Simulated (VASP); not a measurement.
# B2Pt3 (P4/mbm) in VASP: single point with PBE

Aim: the single point of B2Pt3 with PBE.

Everything below comes from runs of VASP 6.6.1. Logs are shortened: lines on timing, memory, paths and dates and some standing lists are left out, and cuts for length are marked.

**1. The cell of the first run**

It takes space group P4/mbm (No. 127, tetragonal). Conventional cell: a = 5.854 Å, b = 5.854 Å, c = 3.442 Å, α = 90.00°, β = 90.00°, γ = 90.00°. B (site symmetry m2m) has 1 B at 1.91 Å and 8 Pt at 2.35 to 2.51 Å within 2.6 Å. Within 3.2 Å of Pt (site symmetry m2m) lie 6 B at 2.39 to 2.51 Å and 9 Pt at 2.73 to 3.09 Å. Pt (site symmetry 4/m) has 4 B at 2.35 Å and 8 Pt at 2.78 Å within 3.1 Å.

**2. Single point, PBE**

Input file INCAR:

```
SYSTEM = B2Pt3
  PREC = Accurate
  ENCUT = 500
  EDIFF = 1E-6
  ISMEAR = 0
  SIGMA = 0.2
  LREAL = .False.
  LASPH = .True.
  NELM = 120
  ALGO = Normal
  ISIF = 2
  LWAVE = .False.
  LCHARG = .False.
  GGA = PE
  NBANDS = 47
  GGA_COMPAT = .False.
```

Input file KPOINTS:

```
Automatic mesh
0
Gamma
  3 3 5
  0 0 0
```

Input file POSCAR:

```
B2Pt3
1.0
    5.8543487872      0.0000000000      0.0000000000
    0.0000000000      5.8543487872      0.0000000000
    0.0000000000      0.0000000000      3.4421653312
B Pt
4 6
Direct
    0.3846809974      0.8846809974      0.0000000000
    0.6153190026      0.1153190026      0.0000000000
    0.1153190026      0.3846809974      0.0000000000
    0.8846809974      0.6153190026      0.0000000000
    0.6647696372      0.8352303628      0.5000000000
    0.3352303628      0.1647696372      0.5000000000
    0.1647696372      0.6647696372      0.5000000000
    0.8352303628      0.3352303628      0.5000000000
    0.5000000000      0.5000000000      0.0000000000
    0.0000000000      0.0000000000      0.0000000000
```

Potentials or basis: VASP PAW PBE potentials, release 64 (B, Pt).

On the command line:

```bash
$ cat potpaw_PBE.64/B/POTCAR potpaw_PBE.64/Pt/POTCAR > POTCAR
$ mpirun -np 1 vasp_std > vasp.out
```

OUTCAR:

```text
SYSTEM = B2Pt3
   PREC = Accurate
   ENCUT = 500
   EDIFF = 1E-6
   ISMEAR = 0
   LREAL = .False.
   LASPH = .True.
   NELM = 120
   ISIF = 2
   GGA = PE

 ion  position               nearest neighbor table
   1  0.385  0.885  0.000-   2 1.91   9 2.35  10 2.35   5 2.39   6 2.39   5 2.39   6 2.39   7 2.51
                             7 2.51
   2  0.615  0.115  0.000-   1 1.91   9 2.35  10 2.35   5 2.39   6 2.39   5 2.39   6 2.39   8 2.51
                             8 2.51
   3  0.115  0.385  0.000-   4 1.91   9 2.35  10 2.35   7 2.39   8 2.39   7 2.39   8 2.39   6 2.51
                             6 2.51
   4  0.885  0.615  0.000-   3 1.91   9 2.35  10 2.35   7 2.39   8 2.39   7 2.39   8 2.39   5 2.51
                             5 2.51
   5  0.665  0.835  0.500-   1 2.39   2 2.39   1 2.39   2 2.39   4 2.51   4 2.51   6 2.73  10 2.78
                             9 2.78   9 2.78  10 2.78   8 3.09   7 3.09   8 3.09   7 3.09
   6  0.335  0.165  0.500-   1 2.39   2 2.39   1 2.39   2 2.39   3 2.51   3 2.51   5 2.73  10 2.78
                             9 2.78   9 2.78  10 2.78   8 3.09   7 3.09   7 3.09   8 3.09
   7  0.165  0.665  0.500-   3 2.39   4 2.39   3 2.39   4 2.39   1 2.51   1 2.51   8 2.73  10 2.78
                             9 2.78   9 2.78  10 2.78   5 3.09   6 3.09   6 3.09   5 3.09
   8  0.835  0.335  0.500-   3 2.39   4 2.39   3 2.39   4 2.39   2 2.51   2 2.51   7 2.73  10 2.78
                             9 2.78   9 2.78  10 2.78   5 3.09   6 3.09   5 3.09   6 3.09
   9  0.500  0.500  0.000-   1 2.35   2 2.35   3 2.35   4 2.35   5 2.78   6 2.78   7 2.78   8 2.78
                             5 2.78   6 2.78   7 2.78   8 2.78
  10  0.000  0.000  0.000-   1 2.35   2 2.35   3 2.35   4 2.35   5 2.78   6 2.78   7 2.78   8 2.78
                             5 2.78   6 2.78   7 2.78   8 2.78

  LATTYP: Found a simple tetragonal cell.
 ALAT       =     5.8543487872
 C/A-ratio  =     0.5879672456

  Lattice vectors:

 A1 = (   5.8543487872,   0.0000000000,   0.0000000000)
 A2 = (   0.0000000000,   5.8543487872,   0.0000000000)
 A3 = (   0.0000000000,   0.0000000000,   3.4421653312)

Analysis of symmetry for initial positions (statically):
=====================================================================
 Subroutine PRICEL returns:
 Original cell was already a primitive cell.

 Routine SETGRP: Setting up the symmetry group for a
 simple tetragonal supercell.

 Subroutine GETGRP returns: Found 16 space group operations
 (whereof  8 operations were pure point group operations)
 out of a pool of 16 trial point group operations.

The static configuration has the point symmetry C_4h.
 The point group associated with its full space group is D_4h.

Analysis of symmetry for dynamics (positions and initial velocities):
=====================================================================
 Subroutine PRICEL returns:
 Original cell was already a primitive cell.
[... 125 lines left out ...]
   EFERMI_NEDOS =   21; number of points for ismear=-14 and -15
   IALGO  =     38    algorithm
   IMIX   =      4    mixing-type and parameters
     AMIX     =   0.40;   BMIX     =  1.00
     AMIX_MAG =   1.60;   BMIX_MAG =  1.00
  volume/ion in A,a.u.               =      11.80        79.61
  Fermi-wavevector in a.u.,A,eV,Ry     =   1.388639  2.624147 26.236363  1.928318
  Thomas-Fermi vector in A             =   2.512746
   LORBIT       =      0    0 simple, 1 ext, 2 COOP (PROOUT), +10 PAW based schemes
   GGA     = PE    functional components
   LHFCALC =     F    Hartree Fock is set to
   AEXX    =    0.0000 exact exchange contribution
   IVDW    =     0    specifies the selected vdW correction
   LEPSILON=     F    determine dielectric tensor
   LRPA    =     F    only Hartree local field effects (RPA)
 non-spin polarized calculation
 Gauss-broadening in eV      SIGMA  =   0.20
  energy-cutoff  :      500.00
  volume of cell :      117.97
 maximum number of plane-waves:      3017
 NGX is ok and might be reduce to    48
   NGX = 21   NGY = 21   NGZ = 13

 number of electron      71.9999990 magnetization

 Free energy of the ion-electron system (eV)
  ---------------------------------------------------
  ext. energy  EPLUGINS =         0.00000000
  ---------------------------------------------------
  free energy    TOTEN  =       -62.06956173 eV

  energy without entropy =      -61.95960022  energy(sigma->0) =      -62.01458098

 E-fermi :  10.8877     XC(G=0): -13.2168

 val. band max:       10.7918135159   @ k =   0.3333   0.3333   0.0000
 cond. band min:      10.9012331078   @ k =   0.3333   0.0000   0.0000
 fundamental gap:      0.1094195918
 Fermi energy:        10.8877416332

 k-point     1 :       0.0000    0.0000    0.0000
  band No.  band energies     occupation
      1      -2.1546      2.00000
      2       0.1541      2.00000
      3       2.2482      2.00000
      4       2.2482      2.00000
      5       3.3204      2.00000
      6       3.7351      2.00000
[... 439 lines left out ...]
     46      16.7887      0.00000
     47      16.8077      0.00000

------------------------ aborting loop because EDIFF is reached ----------------------------------------

  FORCE on cell =-STRESS in cart. coord.  units (eV):
  Direction    XX          YY          ZZ          XY          YZ          ZX
  --------------------------------------------------------------------------------------
  -------------------------------------------------------------------------------------
  Total       -0.0051507     -0.0051507      0.3318687      0.0000000      0.0000000     -0.0000000
  in kB       -0.0699499     -0.0699499      4.5070041      0.0000000      0.0000000     -0.0000000
  external PRESSURE =       1.4557014 kB  Pullay stress =       0.0000000 kB

 VOLUME and BASIS-vectors are now :
 -----------------------------------------------------------------------------
  energy-cutoff  :      500.00
  volume of cell :      117.97
      direct lattice vectors                 reciprocal lattice vectors
     5.854348787  0.000000000  0.000000000     0.170813191  0.000000000  0.000000000
     0.000000000  5.854348787  0.000000000     0.000000000  0.170813191  0.000000000
     0.000000000  0.000000000  3.442165331     0.000000000  0.000000000  0.290514808

 POSITION                                       TOTAL-FORCE (eV/Angst)
 -----------------------------------------------------------------------------------
      2.25206      5.17923      0.00000         0.039201      0.039201      0.000000
      3.60229      0.67512      0.00000        -0.039201     -0.039201     -0.000000
      0.67512      2.25206      0.00000        -0.039201      0.039201      0.000000
      5.17923      3.60229      0.00000         0.039201     -0.039201     -0.000000
      3.89179      4.88973      1.72108        -0.018603      0.018603     -0.000000
      1.96256      0.96462      1.72108         0.018603     -0.018603      0.000000
      0.96462      3.89179      1.72108        -0.018603     -0.018603     -0.000000
      4.88973      1.96256      1.72108         0.018603      0.018603     -0.000000
      2.92717      2.92717      0.00000         0.000000      0.000000     -0.000000
      0.00000      0.00000      0.00000         0.000000      0.000000     -0.000000
 -----------------------------------------------------------------------------------
    total drift:                                0.000000      0.000000      0.000000

  FREE ENERGIE OF THE ION-ELECTRON SYSTEM (eV)
  ---------------------------------------------------
  free  energy   TOTEN  =       -62.0695617336 eV

  energy  without entropy=      -61.9596002239  energy(sigma->0) =      -62.01458098
```

OSZICAR:

```text
N       E                     dE             d eps       ncg     rms          rms(c)
DAV:   1     0.399736150928E+03    0.39974E+03   -0.34951E+04   854   0.142E+03
DAV:   2    -0.464384601773E+02   -0.44617E+03   -0.42475E+03   917   0.312E+02
DAV:   3    -0.671430209436E+02   -0.20705E+02   -0.20016E+02  1007   0.596E+01
DAV:   4    -0.675379310883E+02   -0.39491E+00   -0.39301E+00   968   0.839E+00
DAV:   5    -0.675453920871E+02   -0.74610E-02   -0.74575E-02  1016   0.107E+00    0.390E+01
DAV:   6    -0.624922938702E+02    0.50531E+01   -0.25253E+01   979   0.256E+01    0.192E+01
DAV:   7    -0.622050535106E+02    0.28724E+00   -0.26852E+00   941   0.104E+01    0.111E+01
DAV:   8    -0.621725649822E+02    0.32489E-01   -0.95871E-01   958   0.787E+00    0.369E+00
DAV:   9    -0.620702824727E+02    0.10228E+00   -0.29653E-01   944   0.476E+00    0.406E-01
DAV:  10    -0.620697894584E+02    0.49301E-03   -0.18443E-02   982   0.654E-01    0.178E-01
DAV:  11    -0.620695867136E+02    0.20274E-03   -0.15754E-03   945   0.286E-01    0.764E-02
DAV:  12    -0.620695624046E+02    0.24309E-04   -0.19545E-04   989   0.103E-01    0.204E-02
DAV:  13    -0.620695617336E+02    0.67099E-06   -0.95636E-06   938   0.163E-02
   1 F= -.62069562E+02 E0= -.62014581E+02  d E =-.109962E+00
```

stdout:

```text
POSCAR found type information on POSCAR B Pt
 POSCAR found :  2 types and      10 ions
 scaLAPACK will be used
 LDA part: xc-table for (Slater+PW92), standard interpolation
 POSCAR, INCAR and KPOINTS ok, starting setup
 FFT: planning ... GRIDC
 FFT: planning ... GRID_SOFT
 FFT: planning ... GRID
 WAVECAR not read
 entering main loop
```

It took 2 min on 1 thread of Intel Xeon 8481C, shared host; peak memory 0.24 GiB.

What came out:

- Free energy: -62.0696 eV
- Pressure: 0.1 GPa
- Largest force: 0.055 eV/Å
- Band gap on the k mesh: zero (bands 36 and 37 overlap by 0.80 eV)

Forces on the atoms (eV/Å):
```
B    0.039  0.039  0.000
B   -0.039 -0.039  0.000
B   -0.039  0.039  0.000
B    0.039 -0.039  0.000
Pt  -0.019  0.019  0.000
Pt   0.019 -0.019  0.000
Pt  -0.019 -0.019  0.000
Pt   0.019  0.019  0.000
Pt   0.000  0.000  0.000
Pt   0.000  0.000  0.000
```

Stress tensor (GPa, compression positive):
```
-0.01  0.00  0.00
 0.00 -0.01  0.00
 0.00  0.00  0.45
```

Caveat: the k points lie up to 0.37 Å⁻¹ apart, too coarse for converged energies and pressures of a metal; spin-orbit coupling is left out, which moves the levels of the heavy elements.

The gap in the log of VASP goes by the Fermi energy; the results here count the filled bands.